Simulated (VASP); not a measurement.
VASP runs on TaS2 (space group R-3m) share one base input (PBEsol GGA, plane waves, VASP's PBE PAW potentials (set 64)) and change the settings named in each case.

### INCAR
```
# general
SYSTEM  = TaS2
PREC    = Accurate
ENCUT   = 300   # plane-wave cut-off (eV)
LREAL   = .False.
LASPH   = .True.   # aspherical one-centre terms

# electronic loop
EDIFF   = 1E-6   # SCF stop (eV)
NELM    = 100   # most electronic steps
ALGO    = Normal
LMAXMIX = 6   # l cut-off of mixed one-centre charges

# smearing
ISMEAR  = -1   # Fermi-Dirac
SIGMA   = 0.1   # width (eV)

# functional
GGA     = PS

# ions
ISIF    = 2

# output
LWAVE   = .False.
LCHARG  = .False.
```

File POSCAR:
```
TaS2
1
    1.6909050000     0.9762440000    12.6358300000
   -1.6909050000     0.9762440000    12.6358300000
    0.0000000000    -1.9524890000    12.6358300000
Ta S
2 4
Direct
  0.0829000000   0.0829000000   0.0829000000
  0.9171000000   0.9171000000   0.9171000000
  0.2104500000   0.2104500000   0.2104500000
  0.7895500000   0.7895500000   0.7895500000
  0.3762830000   0.3762830000   0.3762830000
  0.6237170000   0.6237170000   0.6237170000
```

KPOINTS:
```
kpoints
0
gamma
 6 6 6
```

POTCAR, in this order: Ta_pv S (PBE.64 set). Program: vasp_std.

```csv
change,E(σ→0) (eV/atom),pressure (GPa),−TS (eV)
base run,-8.1652,-2.76,-0.1320
"GGA removed, POTCAR Ta_pv S (LDA.64 set)",-8.4519,(withheld),(withheld)
KPOINTS 2×2×2 Γ-centred mesh,-7.7928,-0.53,-0.1783
"LDAU = .TRUE., LDAUJ = 0 0, LDAUL = 2 -1, LDAUTYPE = 2, LDAUU = 6.0 0",-6.4613,(withheld),(withheld)
```

**Question.** Complete the blanks.

**Answer.** 
- LDAU = .TRUE., LDAUJ = 0 0, LDAUL = 2 -1, LDAUTYPE = 2, LDAUU = 6.0 0, pressure (GPa): 2.81
- LDAU = .TRUE., LDAUJ = 0 0, LDAUL = 2 -1, LDAUTYPE = 2, LDAUU = 6.0 0, −TS (eV): -0.1266
- GGA removed, POTCAR Ta_pv S (LDA.64 set), pressure (GPa): -5.18
- GGA removed, POTCAR Ta_pv S (LDA.64 set), −TS (eV): -0.1327

Energies of different potentials or functionals have different zeros.  Unless said otherwise, spin-orbit coupling is left out, though it shifts the bands of the heavy elements here. At 300 eV the pressure can carry a Pulay error.

Left out are runs that ran out of time, are held back, or changed the cell or the kind of run, fixed moments of cells without a moment, rows past the twelfth, gaps on odd meshes, pressures of charged cells and columns that move by less than the noise.

The structure comes from a computed database's TaS2 entry; how it stands against other phases isn't given here. The cell was not relaxed at this level. VASP warned that the highest band is occupied, so more bands are needed.
